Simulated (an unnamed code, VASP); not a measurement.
## Al3Ga11N14 (GaN/AlGaN (0001) stack, 12 of 24 barrier cations Ga): VASP beside the unnamed code

Wanted: the spread between two codes on one cell, functional and k mesh. The structure shown is the start of the unnamed-code relaxation below; VASP solves that cell, so the two are compared at the walk's first step.

Method: plane waves, with VASP 6.6.1 beside it; PBE, in the unnamed code.

### Step 1. The structure

The cell holds 112 atoms: 44 Ga, 56 N and 12 Al. Cell: a = 6.440 Å, b = 6.440 Å, c = 35.960 Å, α = 90.0°, β = 90.0°, γ = 120.0°. It derives from GaN (wurtzite GaN). Wurtzite (0001) bilayers, 2 x 2 surface cells at the lattice constant of GaN (3.22 A): 8 of GaN and 6 of AlN with 12 of 24 Al given to Ga at random, periodic; (so at first; earlier steps may have moved the atoms), displaced by a Gaussian of 0.015 A. Lattice constants are starting values near those of PBE. The structure's axis is c.

### Step 2. The unnamed code: relaxation, PBE

The unnamed code runs on its default PAW (the set named soft_2) files.

The two programs are compared at the cell with which this relaxation starts, whose forces are those of its first step.

Contents of input.yaml:

```yaml
crystal:
  lattice:
    - [6.44, 0.0, 0.0]
    - [-3.22, 5.5772, 0.0]
    - [0.0, 0.0, 35.96]
  atoms:
    - { symbol: Ga, position: [0.16963, 0.33169, 0.01758] }
    - { symbol: "N", position: [0.16533, 0.33566, 0.0719] }
    - { symbol: Ga, position: [0.00304, 0.99795, 0.09079] }
    - { symbol: "N", position: [0.00139, 0.00393, 0.14486] }
    - { symbol: Ga, position: [0.1654, 0.3323, 0.16399] }
    - { symbol: "N", position: [0.16387, 0.33287, 0.21821] }
    - { symbol: Ga, position: [0.00088, 0.00157, 0.23591] }
    - { symbol: "N", position: [0.00388, 0.00242, 0.29164] }
    - { symbol: Ga, position: [0.16785, 0.33149, 0.30918] }
    - { symbol: "N", position: [0.16413, 0.33261, 0.36451] }
    - { symbol: Ga, position: [0.99786, 0.99893, 0.3818] }
    - { symbol: "N", position: [0.99713, 0.99819, 0.43715] }
    - { symbol: Ga, position: [0.16438, 0.33396, 0.45564] }
    - { symbol: "N", position: [0.16814, 0.33282, 0.50964] }
    - { symbol: Ga, position: [0.00054, 0.00455, 0.52783] }
    - { symbol: "N", position: [0.99877, 0.00051, 0.58375] }
    - { symbol: Ga, position: [0.16778, 0.33499, 0.59912] }
    - { symbol: "N", position: [0.16431, 0.33026, 0.65225] }
    - { symbol: Ga, position: [0.0003, 0.00158, 0.66887] }
    - { symbol: "N", position: [0.00255, 0.00077, 0.72228] }
    - { symbol: Al, position: [0.16659, 0.3367, 0.73826] }
    - { symbol: "N", position: [0.16663, 0.33465, 0.7914] }
    - { symbol: Ga, position: [0.00468, 0.00409, 0.80848] }
    - { symbol: "N", position: [0.99481, 0.99612, 0.86075] }
    - { symbol: Al, position: [0.16822, 0.33569, 0.87722] }
    - { symbol: "N", position: [0.16154, 0.33251, 0.93082] }
    - { symbol: Ga, position: [0.00156, 0.00205, 0.94651] }
    - { symbol: "N", position: [0.99978, 0.0005, 0.00017] }
    - { symbol: Ga, position: [0.16729, 0.83365, 0.01752] }
    - { symbol: "N", position: [0.16771, 0.83366, 0.07333] }
    - { symbol: Ga, position: [0.00304, 0.5005, 0.0905] }
    - { symbol: "N", position: [0.99908, 0.50114, 0.14575] }
    - { symbol: Ga, position: [0.16592, 0.83345, 0.16326] }
    - { symbol: "N", position: [0.16769, 0.83213, 0.21909] }
    - { symbol: Ga, position: [0.00174, 0.5016, 0.23592] }
    - { symbol: "N", position: [0.00139, 0.50199, 0.29104] }
    - { symbol: Ga, position: [0.16609, 0.83342, 0.30866] }
    - { symbol: "N", position: [0.16854, 0.83561, 0.36394] }
    - { symbol: Ga, position: [0.99905, 0.49647, 0.38208] }
    - { symbol: "N", position: [0.99774, 0.50302, 0.43732] }
    - { symbol: Ga, position: [0.16557, 0.83125, 0.45548] }
    - { symbol: "N", position: [0.16875, 0.82834, 0.51053] }
    - { symbol: Ga, position: [0.00425, 0.50091, 0.52731] }
    - { symbol: "N", position: [0.00177, 0.49951, 0.58262] }
    - { symbol: Al, position: [0.16454, 0.83481, 0.59933] }
    - { symbol: "N", position: [0.16591, 0.83473, 0.65191] }
    - { symbol: Al, position: [0.00193, 0.50013, 0.66844] }
    - { symbol: "N", position: [0.00093, 0.50234, 0.72223] }
    - { symbol: Al, position: [0.16809, 0.8337, 0.73807] }
    - { symbol: "N", position: [0.16842, 0.83396, 0.79172] }
    - { symbol: Al, position: [0.996, 0.49345, 0.808] }
    - { symbol: "N", position: [0.00569, 0.50119, 0.86091] }
    - { symbol: Al, position: [0.16619, 0.83301, 0.87709] }
    - { symbol: "N", position: [0.16336, 0.83194, 0.93006] }
    - { symbol: Al, position: [0.00018, 0.4992, 0.94681] }
    - { symbol: "N", position: [0.00092, 0.50265, 9.0e-05] }
    - { symbol: Ga, position: [0.66922, 0.32823, 0.01753] }
    - { symbol: "N", position: [0.67217, 0.34013, 0.07276] }
    - { symbol: Ga, position: [0.4998, 0.99939, 0.09121] }
    - { symbol: "N", position: [0.50025, 0.00183, 0.14558] }
    - { symbol: Ga, position: [0.66412, 0.33418, 0.16372] }
    - { symbol: "N", position: [0.66953, 0.33304, 0.21832] }
    - { symbol: Ga, position: [0.50163, 0.00065, 0.23649] }
    - { symbol: "N", position: [0.50139, 0.00312, 0.29159] }
    - { symbol: Ga, position: [0.6726, 0.33632, 0.30951] }
    - { symbol: "N", position: [0.66369, 0.33495, 0.36447] }
    - { symbol: Ga, position: [0.50329, 0.00281, 0.38192] }
    - { symbol: "N", position: [0.50116, 0.99849, 0.43797] }
    - { symbol: Ga, position: [0.6612, 0.3286, 0.45426] }
    - { symbol: "N", position: [0.66309, 0.33032, 0.51083] }
    - { symbol: Ga, position: [0.49743, 0.99639, 0.52827] }
    - { symbol: "N", position: [0.49697, 0.99667, 0.58324] }
    - { symbol: Ga, position: [0.66753, 0.33216, 0.59959] }
    - { symbol: "N", position: [0.66914, 0.33768, 0.6526] }
    - { symbol: Ga, position: [0.50378, 0.00029, 0.66801] }
    - { symbol: "N", position: [0.50497, 0.99853, 0.72183] }
    - { symbol: Al, position: [0.66476, 0.33279, 0.73814] }
    - { symbol: "N", position: [0.66803, 0.33511, 0.79218] }
    - { symbol: Ga, position: [0.49806, 0.99668, 0.80707] }
    - { symbol: "N", position: [0.4962, 0.9955, 0.8613] }
    - { symbol: Al, position: [0.66509, 0.3325, 0.87708] }
    - { symbol: "N", position: [0.66226, 0.33102, 0.93076] }
    - { symbol: Al, position: [0.50084, 0.99881, 0.94736] }
    - { symbol: "N", position: [0.49649, 0.99907, 0.9999] }
    - { symbol: Ga, position: [0.66277, 0.83854, 0.01795] }
    - { symbol: "N", position: [0.66699, 0.83885, 0.0731] }
    - { symbol: Ga, position: [0.50018, 0.49837, 0.0907] }
    - { symbol: "N", position: [0.49752, 0.50214, 0.14556] }
    - { symbol: Ga, position: [0.6686, 0.83657, 0.16363] }
    - { symbol: "N", position: [0.66765, 0.83408, 0.21827] }
    - { symbol: Ga, position: [0.50402, 0.50415, 0.23669] }
    - { symbol: "N", position: [0.50088, 0.49764, 0.29107] }
    - { symbol: Ga, position: [0.66497, 0.83665, 0.30913] }
    - { symbol: "N", position: [0.66888, 0.83123, 0.36411] }
    - { symbol: Ga, position: [0.50146, 0.50248, 0.38212] }
    - { symbol: "N", position: [0.50051, 0.50004, 0.43723] }
    - { symbol: Ga, position: [0.66418, 0.83355, 0.45487] }
    - { symbol: "N", position: [0.6672, 0.83466, 0.50973] }
    - { symbol: Ga, position: [0.4994, 0.4992, 0.52798] }
    - { symbol: "N", position: [0.50054, 0.49743, 0.58311] }
    - { symbol: Ga, position: [0.6695, 0.82938, 0.59865] }
    - { symbol: "N", position: [0.66424, 0.83258, 0.65307] }
    - { symbol: Ga, position: [0.4991, 0.49813, 0.66878] }
    - { symbol: "N", position: [0.50011, 0.50302, 0.72204] }
    - { symbol: Ga, position: [0.66901, 0.83155, 0.73931] }
    - { symbol: "N", position: [0.66947, 0.83509, 0.79141] }
    - { symbol: Ga, position: [0.49714, 0.49767, 0.80751] }
    - { symbol: "N", position: [0.49852, 0.50076, 0.86061] }
    - { symbol: Al, position: [0.6694, 0.8359, 0.87679] }
    - { symbol: "N", position: [0.66912, 0.83269, 0.93096] }
    - { symbol: Ga, position: [0.50253, 0.50302, 0.94619] }
    - { symbol: "N", position: [0.5017, 0.5039, 0.99974] }
kpoints:
  mp_grid: { grid: [3, 3, 1] }
hamiltonian:
  xc: pbe
scf:
  occupations: { method: fermi_dirac, width: 0.025 }
output:
  forces: true
relax:
  f_tol: 0.04
  max_steps: 150
  cell: { fix: [a, b, alpha, beta, gamma] }
```

Run with:

```console
$ dft run input.yaml --threads 5 --pin off --max-ram 76800MiB --backend cuda --events-out ev --progress --plain --runs-dir out
```

Numbers of over 12 decimals in the logs are rounded to 6 here.

The program printed:

```text
Engine: dft, x86_64-unknown-linux-gnu
Pseudopotentials: kind: paw
Pseudopotential: Ga, paw, valence charge 13, recommended cutoff 420 eV (normal), Ga.paw
Pseudopotential: N, paw, valence charge 5, recommended cutoff 420 eV (normal), N.paw
Pseudopotential: Al, paw, valence charge 3, recommended cutoff 420 eV (normal), Al.paw
Functional definition: PBE
  parameter kappa = 0.804
  parameter beta = 0.066725
  exchange = pbe_x(kappa = kappa, mu = beta*pi^2/3)
  correlation = pbe_c(beta = beta)
device memory: the entry about to start is reckoned to put 27.5 GiB on a device that reports 46.3 GiB free
GPU FFT provider: cuFFT
GPU libraries: cuBLAS 13.8.2, cuFFT 12.4.0, cuSOLVER 12.3.4
Crystal: 112 atoms, lattice volume = 1291.581 Å³
Basis set: ecut = 420 eV, 25309 PW (Γ), exchange–correlation on 90×90×486 points (8 copies of the dense FFT grid, shifted against one another)
Bands: 556, of which v1, the nominal top of the filled ones, is band 444 counted from 1 (443 counted from 0)
Symmetry: 1 space group operations
Space group: P1 (ITA 1), of the structure as read, at distance tolerance 1.1e-4 Å
k-points: 5 of 9 (time reversal used)
Non-local potential: Ga, projectors of the file, l = 0: 2, l = 1: 2, l = 2: 3, l = 3: 1
Non-local potential: N, projectors of the file, l = 0: 2, l = 1: 2, l = 2: 1
Non-local potential: Al, projectors of the file, l = 0: 2, l = 1: 2, l = 2: 1
PAW form: soft (Blöchl's): semilocal exchange-correlation on the pseudo side does not see the compensation charge
PAW one-centre angular grid: Ga, 590 points (default); XC on 64 Gauss nodes
PAW one-centre angular grid: N, 110 points (default); XC on 64 Gauss nodes
PAW one-centre angular grid: Al, 110 points (default); XC on 64 Gauss nodes
Initial density: superposition of atomic densities (neutral atoms: chi_scale 0, normalization atom), corrected by the library's trained network
Initial wavefunctions: pseudopotential atomic-orbital guess
GPU buffer pool allocated for 492075 grid points (all kernels)
GPU transforms: local potential and band sums: pruned to the plane-wave sphere, on 45×45×243
Functional: x = pbe(κ = 0.804, μ = 0.219515), c = pbe(β = 0.066725)
SCF iter   1: F=—  HF=-194477.205770 eV  |F-HF|=—  |Δ(HF+E_count)|=         —  Δρ=1.13e-3  dr2=3.97e-2  ethr=1.77e-3  ⟨swp⟩=6.0  Hψ=10533  notcnv=0  defer=21
preconditioner: auto → Resta (q_TF=auto, 2.563 Å⁻¹)  ε∞=4.7  [insulator: Δε(μ)=1.760 eV  Ē_g=16.081 eV  σ=0.025 eV  W_gap=1.00  n_scr=382 (ndim 8)  ℏωp=30.8 eV  f_vac=0.003  D(μ)=0.00/eV (n_scr^D=0)  ε∞_Penn≈4.7]
SCF iter   2: F=—  HF=-194477.212595 eV  |F-HF|=—  |Δ(HF+E_count)|=   6.83e-3  Δρ=6.54e-4  dr2=1.88e-2  ethr=4.47e-6  ⟨swp⟩=2.0  Hψ=4608  notcnv=0  defer=403
SCF iter   3: F=—  HF=-194477.214654 eV  |F-HF|=—  |Δ(HF+E_count)|=   2.06e-3  Δρ=3.44e-4  dr2=4.27e-3  ethr=2.12e-6  ⟨swp⟩=2.0  Hψ=4276  notcnv=0  defer=403
SCF iter   4: F=—  HF=-194477.212371 eV  |F-HF|=—  |Δ(HF+E_count)|=   2.28e-3  Δρ=1.38e-4  dr2=1.88e-3  ethr=4.81e-7  ⟨swp⟩=2.0  Hψ=4369  notcnv=0  defer=403
SCF iter   5: F=—  HF=-194477.212555 eV  |F-HF|=—  |Δ(HF+E_count)|=   1.85e-4  Δρ=6.40e-5  dr2=5.21e-4  ethr=2.11e-7  ⟨swp⟩=2.0  Hψ=2722  notcnv=0  defer=403
SCF iter   6: F=—  HF=-194477.212096 eV  |F-HF|=—  |Δ(HF+E_count)|=   4.59e-4  Δρ=3.30e-5  dr2=1.62e-4  ethr=5.87e-8  ⟨swp⟩=2.0  Hψ=2748  notcnv=0  defer=403
SCF iter   7: F=—  HF=-194477.212054 eV  |F-HF|=—  |Δ(HF+E_count)|=   4.27e-5  Δρ=1.90e-5  dr2=1.96e-5  ethr=1.82e-8  ⟨swp⟩=2.0  Hψ=4224  notcnv=0  defer=403
SCF iter   8: F=—  HF=-194477.213627 eV  |F-HF|=—  |Δ(HF+E_count)|=   1.57e-3  Δρ=1.58e-5  dr2=4.27e-6  ethr=2.20e-9  ⟨swp⟩=2.0  Hψ=4980  notcnv=0  defer=525
SCF iter   9: F=—  HF=-194477.213625 eV  |F-HF|=—  |Δ(HF+E_count)|=   2.22e-6  Δρ=5.19e-6  dr2=5.66e-7  ethr=4.81e-10  ⟨swp⟩=2.0  Hψ=4448  notcnv=0  defer=525
SCF iter  10: F=-194477.213625 eV  HF=-194477.213625 eV  |F-HF|=1.44e-8  |Δ(HF+E_count)|=   1.14e-8  Δρ=1.36e-6  dr2=3.01e-8  ethr=1.13e-11  ⟨swp⟩=2.4  Hψ=9178  notcnv=0
SCF 1 converged in 10 iterations: F = -194477.213625 eV  dr2 = 3.01e-8
  greatest PAW one-centre occupation: 0.995 electrons in one spin orbital (limit 2), on the Ga atom at site 104 (counted from 0), in its partial waves of l = 2
relax step   1: F+E_penalty+E_count = -194477.21362494 eV  Δ(F+E_penalty+E_count) = +0.000e0 eV  max|allowed force component| = 1.457e0 eV/Å  Δτ_max = 0.0000 Å  P = +0.044 GPa  Ω = 1291.581 Å³  fix = [a, b, alpha, beta, gamma]  reactions: a -1.779, b -1.527 GPa; alpha -0.059, beta +0.086, gamma +1.066 GPa/rad  (10 SCF iters, dr2 threshold 1.00e-7 eV, accepted)
device memory: the entry about to start is reckoned to put 26.4 GiB (of the 27.5 GiB reckoned in all, the device holds 1.1 GiB already) on a device that reports 45.2 GiB free
GPU FFT provider: cuFFT
GPU libraries: cuBLAS 13.8.2, cuFFT 12.4.0, cuSOLVER 12.3.4
Crystal: 112 atoms, lattice volume = 1300.446 Å³
[...]
- { symbol: Ga, position: [0.000175602, 0.000326643, 0.236457] }
    - { symbol: N, position: [0.000204783, 0.00030868, 0.291014] }
    - { symbol: Ga, position: [0.166916, 0.333647, 0.308686] }
    - { symbol: N, position: [0.166975, 0.333662, 0.363244] }
    - { symbol: Ga, position: [1.000170, 1.000296, 0.380891] }
    - { symbol: N, position: [1.000129, 1.000282, 0.435435] }
    - { symbol: Ga, position: [0.166698, 0.333428, 0.453148] }
    - { symbol: N, position: [0.166516, 0.333266, 0.507725] }
    - { symbol: Ga, position: [0.000780603, 1.7708156499217018e-5, 0.525489] }
    - { symbol: N, position: [1.004384, -0.00330094, 0.580204] }
    - { symbol: Ga, position: [0.166296, 0.333911, 0.597140] }
    - { symbol: N, position: [0.162927, 0.337284, 0.651658] }
    - { symbol: Ga, position: [0.00191757, -1.673025918657221e-5, 0.668360] }
    - { symbol: N, position: [0.00860477, 0.00394386, 0.722853] }
    - { symbol: Al, position: [0.165971, 0.334416, 0.738649] }
    - { symbol: N, position: [0.162776, 0.337432, 0.791492] }
    - { symbol: Ga, position: [0.00212917, 0.000888892, 0.809300] }
    - { symbol: N, position: [1.001149, 1.000254, 0.863833] }
    - { symbol: Al, position: [0.166109, 0.334339, 0.878833] }
    - { symbol: N, position: [0.162757, 0.337686, 0.931288] }
    - { symbol: Ga, position: [0.000208217, 0.000308496, 0.948461] }
    - { symbol: N, position: [1.000248, 0.000354845, 0.0027524] }
    - { symbol: Ga, position: [0.167615, 0.833053, 0.019667] }
    - { symbol: N, position: [0.167126, 0.833417, 0.074254] }
    - { symbol: Ga, position: [6.400991499666553e-5, 0.500410, 0.092078] }
    - { symbol: N, position: [1.000107, 0.500372, 0.146602] }
    - { symbol: Ga, position: [0.166784, 0.833681, 0.164260] }
    - { symbol: N, position: [0.166837, 0.833647, 0.218805] }
    - { symbol: Ga, position: [0.000204503, 0.500280, 0.236455] }
    - { symbol: N, position: [0.000214387, 0.500274, 0.291014] }
    - { symbol: Ga, position: [0.166879, 0.833625, 0.308680] }
    - { symbol: N, position: [0.166900, 0.833627, 0.363240] }
    - { symbol: Ga, position: [1.000207, 0.500240, 0.380897] }
    - { symbol: N, position: [1.000208, 0.500188, 0.435446] }
    - { symbol: Ga, position: [0.166969, 0.833704, 0.453026] }
    - { symbol: N, position: [0.167025, 0.833773, 0.507476] }
    - { symbol: Ga, position: [0.000600522, 0.500928, 0.525314] }
    - { symbol: N, position: [0.00408959, 0.507851, 0.579855] }
    - { symbol: Al, position: [0.166533, 0.832733, 0.597098] }
    - { symbol: N, position: [0.162847, 0.825323, 0.650076] }
    - { symbol: Al, position: [0.000902604, 0.501357, 0.668421] }
    - { symbol: N, position: [0.000676819, 0.500805, 0.721567] }
    - { symbol: Al, position: [0.166017, 0.831617, 0.738756] }
    - { symbol: N, position: [0.162838, 0.825283, 0.791491] }
    - { symbol: Al, position: [1.000151, 0.500152, 0.809009] }
    - { symbol: N, position: [5.763746215420307e-5, 0.500302, 0.861966] }
    - { symbol: Al, position: [0.166680, 0.831994, 0.879069] }
    - { symbol: N, position: [0.170267, 0.829065, 0.931777] }
    - { symbol: Al, position: [4.986907048165623e-5, 0.500385, 0.948497] }
[...]
- { symbol: Ga, position: [0.667423, 0.332859, 0.019669] }
[...]
- { symbol: Ga, position: [0.500078, 1.000391, 0.092088] }
[...]
- { symbol: Ga, position: [0.666795, 0.333689, 0.164259] }
[...]
- { symbol: Ga, position: [0.500206, 0.000290147, 0.236455] }
[...]
- { symbol: Ga, position: [0.666861, 0.333645, 0.308680] }
[...]
- { symbol: Ga, position: [0.500307, 0.000298524, 0.380890] }
[...]
- { symbol: Ga, position: [0.666963, 0.333428, 0.453148] }
[...]
- { symbol: Al, position: [0.668931, 0.334450, 0.738597] }
[...]
- { symbol: Al, position: [0.668407, 0.333749, 0.879072] }
[...]
- { symbol: Al, position: [0.500056, 1.000368, 0.948269] }
[...]
- { symbol: Ga, position: [0.500254, 0.500325, 0.380950] }
[...]
- { symbol: Ga, position: [0.667049, 0.833867, 0.453201] }
    - { symbol: N, position: [0.667175, 0.834081, 0.507825] }
    - { symbol: Ga, position: [0.500176, 0.500070, 0.525210] }
    - { symbol: N, position: [0.500112, 0.499880, 0.579630] }
    - { symbol: Ga, position: [0.667068, 0.833791, 0.597029] }
    - { symbol: N, position: [0.666904, 0.833410, 0.651413] }
    - { symbol: Ga, position: [0.499644, 0.498954, 0.668615] }
    - { symbol: N, position: [0.496284, 0.492194, 0.723017] }
    - { symbol: Ga, position: [0.667066, 0.833597, 0.738778] }
    - { symbol: N, position: [0.667042, 0.833534, 0.792755] }
    - { symbol: Ga, position: [0.499570, 0.498222, 0.809239] }
    - { symbol: N, position: [0.500175, 0.499253, 0.863798] }
    - { symbol: Al, position: [0.666653, 0.833729, 0.878906] }
    - { symbol: N, position: [0.663129, 0.837258, 0.931334] }
    - { symbol: Ga, position: [0.500109, 0.500207, 0.948467] }
    - { symbol: N, position: [0.500124, 0.500228, 1.002756] }
```

It took 35 s on 1 × NVIDIA H100 80GB HBM3 with 5 threads of AMD EPYC 7R13 (Zen 3), shared host; peak memory 1.5 GiB.

[end of part 1 of 2]

[Lines on the potential files, build, host, timing and source positions are cut from VASP's logs without a mark.]

[Logs are printed without paths, hosts, clocks, repeated set-up lines and the standing remarks that a program may print on its own settings, such as how far it seeks lower states.]

[Hosts, paths, dates, database ids (printed as entryN), source tags and the programs' standing remarks are cut or masked in the printed files.]

[VASP runs that did not converge can be left out without a line of their own.]
